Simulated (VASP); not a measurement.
Data:

```yaml
crystal:
  lattice:
    - [0.00000, 3.02506, 3.02506]
    - [3.02506, 0.00000, 3.02506]
    - [3.02506, 3.02506, 0.00000]
  atoms:
    - { symbol: Ga, position: [0.00000, 0.00000, 0.00000] }
    - { symbol: Sb, position: [0.25000, 0.25000, 0.25000] }
```

Method: LDA (Ceperley-Alder, Perdew-Zunger), VASP's LDA PAW potentials (set 64) (plane waves; VASP). Settings: 480 eV cut-off, 10×10×10 Γ-centred mesh, Gaussian smearing of 0.050 eV, potentials Ga_d Sb.

Unless said otherwise, spin-orbit coupling is left out, though it shifts the bands of the heavy elements here.

Each row applies one change to this cell, which was relaxed at other settings and keeps the small stress of the first row; at a fixed cut-off the stress holds a Pulay part, so it need not integrate to ΔE exactly. Stress is in GPa, positive when the cell is compressed; gaps are those on the k-mesh, and 0.00 means metallic.

| change | ΔE (meV/atom) | σxx | σyy | σzz | largest shear component, with its sign (GPa) | gap (eV) |
|---|---|---|---|---|---|---|
| none | 0.0 | 0.12 | 0.12 | 0.12 | 0.00 | 0.12 |
| shear strain γ_xy = +0.5 % with the ions relaxed | 0.1 | 0.14 | 0.14 | 0.14 | -0.21 | 0.10 |
| shear strain γ_xy = -0.5 % with the ions relaxed | 0.1 | 0.14 | 0.14 | 0.14 | 0.21 | 0.10 |
| shear strain γ_xy = +1.0 % with the ions relaxed | 0.4 | 0.14 | 0.14 | 0.14 | -0.42 | 0.08 |
| shear strain γ_xy = -1.0 % with the ions relaxed | 0.4 | 0.15 | 0.15 | 0.14 | 0.42 | 0.08 |
| shear strain γ_xy = +1.5 % with the ions relaxed | 0.8 | 0.15 | 0.15 | 0.14 | -0.63 | 0.06 |
| shear strain γ_xy = -1.5 % with the ions relaxed | 0.8 | 0.15 | 0.15 | 0.14 | 0.63 | 0.06 |
| shear strain γ_xy = +2.0 % with the ions relaxed | 1.5 | 0.16 | 0.16 | 0.15 | -0.85 | 0.04 |
| shear strain γ_xy = -2.0 % with the ions relaxed | 1.5 | 0.16 | 0.16 | 0.15 | 0.85 | 0.04 |
| shear strain γ_xy = +2.5 % with the ions relaxed | 2.3 | 0.18 | 0.18 | 0.15 | -1.05 | 0.02 |
| shear strain γ_xy = -2.5 % with the ions relaxed | 2.3 | 0.18 | 0.18 | 0.15 | 1.05 | 0.02 |
| shear strain γ_xy = +3.0 % with the ions relaxed | 3.3 | 0.19 | 0.19 | 0.15 | -1.26 | 0.00 |
| shear strain γ_xy = -3.0 % with the ions relaxed | 3.3 | 0.19 | 0.19 | 0.15 | 1.26 | 0.00 |

Failed runs are left out, and for metals the shear rows, which the mesh's noise covers.

The compound is GaSb in the zinc blende structure.
